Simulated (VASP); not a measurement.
OSZICAR of a VASP run on CdZn$_{35}$O$_{36}$:

File OSZICAR:
```
...
RMM:   9    -0.315574836707E+03    0.80925E-02   -0.16229E+00  1560   0.319E+00    0.151E+00
RMM:  10    -0.315572272424E+03    0.25643E-02   -0.56979E-01  1591   0.980E-01    0.802E-01
RMM:  11    -0.315582750335E+03   -0.10478E-01   -0.10761E-01  1608   0.503E-01    0.349E-01
RMM:  12    -0.315587424915E+03   -0.46746E-02   -0.19340E-02  1615   0.228E-01    0.349E-01
RMM:  13    -0.315586985472E+03    0.43944E-03   -0.53801E-03  1618   0.981E-02    0.128E-01
RMM:  14    -0.315586820939E+03    0.16453E-03   -0.20747E-03  1565   0.576E-02    0.518E-02
RMM:  15    -0.315586877639E+03   -0.56700E-04   -0.45407E-04  1430   0.289E-02    0.171E-02
RMM:  16    -0.315586889311E+03   -0.11672E-04   -0.84366E-05  1156   0.119E-02    0.124E-02
RMM:  17    -0.315586891760E+03   -0.24485E-05   -0.15538E-05   977   0.663E-03
   1 F= -.31558689E+03 E0= -.31558689E+03  d E =-.315587E+03  mag=     1.0000
       N       E                     dE             d eps       ncg     rms          rms(c)
DAV:   1    -0.313841202965E+03    0.17457E+01   -0.69580E+02  1560   0.417E+01    0.105E+01
RMM:   2    -0.316397508808E+03   -0.25563E+01   -0.27671E+01  1560   0.846E+00    0.764E+00
RMM:   3    -0.316708448278E+03   -0.31094E+00   -0.40635E+00  1584   0.331E+00    0.361E+00
RMM:   4    -0.316690334162E+03    0.18114E-01   -0.39008E-01  1605   0.137E+00    0.148E+00
RMM:   5    -0.316687915184E+03    0.24190E-02   -0.83016E-02  1573   0.632E-01    0.544E-01
RMM:   6    -0.316688966469E+03   -0.10513E-02   -0.22590E-02  1591   0.235E-01    0.212E-01
RMM:   7    -0.316688709339E+03    0.25713E-03   -0.41160E-03  1610   0.125E-01    0.111E-01
RMM:   8    -0.316688749474E+03   -0.40135E-04   -0.10876E-03  1622   0.454E-02    0.573E-02
RMM:   9    -0.316688758376E+03   -0.89020E-05   -0.17853E-04  1360   0.202E-02    0.147E-02
RMM:  10    -0.316688759631E+03   -0.12550E-05   -0.33495E-05  1061   0.946E-03
   2 F= -.31668876E+03 E0= -.31668876E+03  d E =-.110187E+01  mag=     1.0000
       N       E                     dE             d eps       ncg     rms          rms(c)
DAV:   1    -0.316687952668E+03    0.80571E-03   -0.54510E-01  1720   0.119E+00    0.218E-01
RMM:   2    -0.316689229518E+03   -0.12768E-02   -0.13922E-02  1560   0.195E-01    0.138E-01
RMM:   3    -0.316689299715E+03   -0.70197E-04   -0.16074E-03  1556   0.734E-02    0.479E-02
RMM:   4    -0.316689303194E+03   -0.34792E-05   -0.20797E-04  1393   0.263E-02    0.275E-02
RMM:   5    -0.316689302017E+03    0.11773E-05   -0.33460E-05  1075   0.115E-02
   3 F= -.31668930E+03 E0= -.31668930E+03  d E =-.110241E+01  mag=     1.0000
       N       E                     dE             d eps       ncg     rms          rms(c)
DAV:   1    -0.316738186503E+03   -0.48883E-01   -0.53623E+01  1584   0.129E+01    0.148E+00
RMM:   2    -0.316802821618E+03   -0.64635E-01   -0.73549E-01  1560   0.167E+00    0.937E-01
RMM:   3    -0.316806839511E+03   -0.40179E-02   -0.90995E-02  1560   0.603E-01    0.445E-01
RMM:   4    -0.316806431603E+03    0.40791E-03   -0.12918E-02  1605   0.252E-01    0.251E-01
RMM:   5    -0.316806221081E+03    0.21052E-03   -0.30024E-03  1565   0.120E-01    0.863E-02
RMM:   6    -0.316806285016E+03   -0.63935E-04   -0.90732E-04  1593   0.537E-02    0.403E-02
RMM:   7    -0.316806290450E+03   -0.54343E-05   -0.20201E-04  1551   0.291E-02    0.211E-02
RMM:   8    -0.316806295388E+03   -0.49375E-05   -0.50409E-05  1178   0.116E-02
   4 F= -.31680630E+03 E0= -.31680630E+03  d E =-.116993E+00  mag=     1.0000
       N       E                     dE             d eps       ncg     rms          rms(c)
DAV:   1    -0.316806398878E+03   -0.10843E-03   -0.86154E+00  1680   0.520E+00    0.557E-01
RMM:   2    -0.316816453733E+03   -0.10055E-01   -0.11515E-01  1560   0.661E-01    0.347E-01
RMM:   3    -0.316817085280E+03   -0.63155E-03   -0.14112E-02  1560   0.235E-01    0.170E-01
RMM:   4    -0.316816993789E+03    0.91491E-04   -0.18634E-03  1594   0.901E-02    0.951E-02
RMM:   5    -0.316816964952E+03    0.28837E-04   -0.49350E-04  1559   0.457E-02    0.294E-02
RMM:   6    -0.316816977058E+03   -0.12106E-04   -0.14815E-04  1494   0.215E-02    0.157E-02
RMM:   7    -0.316816977516E+03   -0.45849E-06   -0.25888E-05  1016   0.103E-02
   5 F= -.31681698E+03 E0= -.31681698E+03  d E =-.127675E+00  mag=     1.0000
       N       E                     dE             d eps       ncg     rms          rms(c)
DAV:   1    -0.316816123977E+03    0.85308E-03   -0.76299E+00  1616   0.525E+00    0.551E-01
RMM:   2    -0.316833216553E+03   -0.17093E-01   -0.18574E-01  1560   0.892E-01    0.407E-01
RMM:   3    -0.316834371148E+03   -0.11546E-02   -0.23660E-02  1560   0.332E-01    0.205E-01
RMM:   4    -0.316834213058E+03    0.15809E-03   -0.25345E-03  1575   0.118E-01    0.150E-01
RMM:   5    -0.316834079160E+03    0.13390E-03   -0.75311E-04  1560   0.633E-02    0.674E-02
RMM:   6    -0.316834095433E+03   -0.16273E-04   -0.22187E-04  1534   0.275E-02    0.374E-02
RMM:   7    -0.316834085986E+03    0.94473E-05   -0.50548E-05  1168   0.146E-02
   6 F= -.31683409E+03 E0= -.31683409E+03  d E =-.171085E-01  mag=     1.0000
       N       E                     dE             d eps       ncg     rms          rms(c)
DAV:   1    -0.316830614420E+03    0.34810E-02   -0.29188E+00  1632   0.324E+00    0.334E-01
RMM:   2    -0.316837175164E+03   -0.65607E-02   -0.71135E-02  1560   0.552E-01    0.250E-01
RMM:   3    -0.316837612085E+03   -0.43692E-03   -0.90550E-03  1560   0.205E-01    0.129E-01
RMM:   4    -0.316837546220E+03    0.65865E-04   -0.97231E-04  1574   0.728E-02    0.942E-02
RMM:   5    -0.316837491806E+03    0.54414E-04   -0.29793E-04  1560   0.395E-02    0.429E-02
RMM:   6    -0.316837498462E+03   -0.66557E-05   -0.87863E-05  1424   0.173E-02
   7 F= -.31683750E+03 E0= -.31683750E+03  d E =-.205209E-01  mag=     1.0000
       N       E                     dE             d eps       ncg     rms          rms(c)
DAV:   1    -0.316837267363E+03    0.22444E-03   -0.10309E-01  1744   0.612E-01    0.705E-02
RMM:   2    -0.316837516651E+03   -0.24929E-03   -0.26974E-03  1560   0.107E-01    0.523E-02
RMM:   3    -0.316837533055E+03   -0.16404E-04   -0.34156E-04  1506   0.399E-02    0.264E-02
RMM:   4    -0.316837531148E+03    0.19071E-05   -0.39598E-05  1176   0.146E-02
   8 F= -.31683753E+03 E0= -.31683753E+03  d E =-.205536E-01  mag=     1.0000
       N       E                     dE             d eps       ncg     rms          rms(c)
DAV:   1    -0.316838714393E+03   -0.11813E-02   -0.30137E+00  1632   0.328E+00    0.260E-01
RMM:   2    -0.316842463794E+03   -0.37494E-02   -0.41166E-02  1560   0.425E-01    0.173E-01
RMM:   3    -0.316842674262E+03   -0.21047E-03   -0.49628E-03  1560   0.153E-01    0.936E-02
RMM:   4    -0.316842634679E+03    0.39583E-04   -0.58020E-04  1565   0.571E-02    0.556E-02
RMM:   5    -0.316842615096E+03    0.19582E-04   -0.16117E-04  1557   0.297E-02    0.218E-02
RMM:   6    -0.316842619285E+03   -0.41885E-05   -0.47754E-05  1207   0.133E-02
   9 F= -.31684262E+03 E0= -.31684262E+03  d E =-.508814E-02  mag=     1.0000
       N       E                     dE             d eps       ncg     rms          rms(c)
DAV:   1    -0.316841586878E+03    0.10282E-02   -0.15946E+00  1680   0.238E+00    0.189E-01
RMM:   2    -0.316843602935E+03   -0.20161E-02   -0.22080E-02  1560   0.310E-01    0.126E-01
RMM:   3    -0.316843709173E+03   -0.10624E-03   -0.25991E-03  1560   0.111E-01    0.687E-02
RMM:   4    -0.316843687683E+03    0.21490E-04   -0.31351E-04  1567   0.419E-02    0.407E-02
RMM:   5    -0.316843677618E+03    0.10066E-04   -0.87171E-05  1454   0.216E-02    0.160E-02
RMM:   6    -0.316843679913E+03   -0.22954E-05   -0.26133E-05  1011   0.974E-03
  10 F= -.31684368E+03 E0= -.31684368E+03  d E =-.614876E-02  mag=     1.0000
       N       E                     dE             d eps       ncg     rms          rms(c)
DAV:   1    -0.316843435709E+03    0.24191E-03   -0.14640E+00  1616   0.229E+00    0.187E-01
RMM:   2    -0.316845682370E+03   -0.22467E-02   -0.24424E-02  1560   0.320E-01    0.125E-01
RMM:   3    -0.316845823317E+03   -0.14095E-03   -0.30319E-03  1560   0.117E-01    0.644E-02
RMM:   4    -0.316845810216E+03    0.13102E-04   -0.31177E-04  1556   0.402E-02    0.477E-02
RMM:   5    -0.316845797221E+03    0.12994E-04   -0.94836E-05  1421   0.214E-02    0.178E-02
RMM:   6    -0.316845799386E+03   -0.21654E-05   -0.23597E-05   994   0.964E-03
  11 F= -.31684580E+03 E0= -.31684580E+03  d E =-.211947E-02  mag=     1.0000
       N       E                     dE             d eps       ncg     rms          rms(c)
DAV:   1    -0.316844707233E+03    0.10900E-02   -0.94446E-01  1616   0.184E+00    0.151E-01
RMM:   2    -0.316846177431E+03   -0.14702E-02   -0.15964E-02  1560   0.259E-01    0.103E-01
RMM:   3    -0.316846267315E+03   -0.89885E-04   -0.19718E-03  1560   0.948E-02    0.536E-02
RMM:   4    -0.316846257905E+03    0.94098E-05   -0.20529E-04  1519   0.328E-02    0.390E-02
RMM:   5    -0.316846249357E+03    0.85481E-05   -0.62735E-05  1352   0.177E-02
  12 F= -.31684625E+03 E0= -.31684625E+03  d E =-.256944E-02  mag=     1.0000
       N       E                     dE             d eps       ncg     rms          rms(c)
DAV:   1    -0.316845282007E+03    0.97590E-03   -0.15317E+00  1648   0.232E+00    0.176E-01
RMM:   2    -0.316847521072E+03   -0.22391E-02   -0.24248E-02  1560   0.315E-01    0.935E-02
RMM:   3    -0.316847652379E+03   -0.13131E-03   -0.29377E-03  1560   0.116E-01    0.540E-02
RMM:   4    -0.316847643213E+03    0.91666E-05   -0.32523E-04  1540   0.396E-02    0.365E-02
RMM:   5    -0.316847632508E+03    0.10705E-04   -0.87962E-05  1413   0.208E-02    0.123E-02
RMM:   6    -0.316847634701E+03   -0.21933E-05   -0.22899E-05   995   0.952E-03
  13 F= -.31684763E+03 E0= -.31684763E+03  d E =-.138534E-02  mag=     1.0000
```

**Question.** Which electronic solver shows in the log?

**Answer.** Each ionic step opens with blocked Davidson (DAV) and goes on with RMM-DIIS (RMM). The INCAR had ALGO = Fast.

**Question.** How was spin treated?

**Answer.** Collinear spin (ISPIN = 2): the summary line carries one mag value, 1.00 μB in the cell.

**Question.** Can the final energy be trusted as converged?

**Answer.** The calculation finished and met its thresholds. It stopped with EDIFF = 1E-5, NELM = 100, NSW = 60 and EDIFFG = -0.03 after 13 ionic steps (PBE GGA, plane waves, VASP's PBE PAW potentials (set 64)).  The cell is charged, with a uniform compensating background. The supercell is sampled at Γ alone, which is coarse: total energies, pressure and levels can be off, energies of defects by several tenths of an eV.

The cell is a supercell with a defect, built from ZnO (wurtzite): Cd_Zn, charge -1. The spin is spread almost evenly over the Zn sites, so the extra electron sits in a delocalised conduction-band state, not in a level bound to Cd. The total moment is imposed (NUPDOWN), so this need not be the lowest spin state.
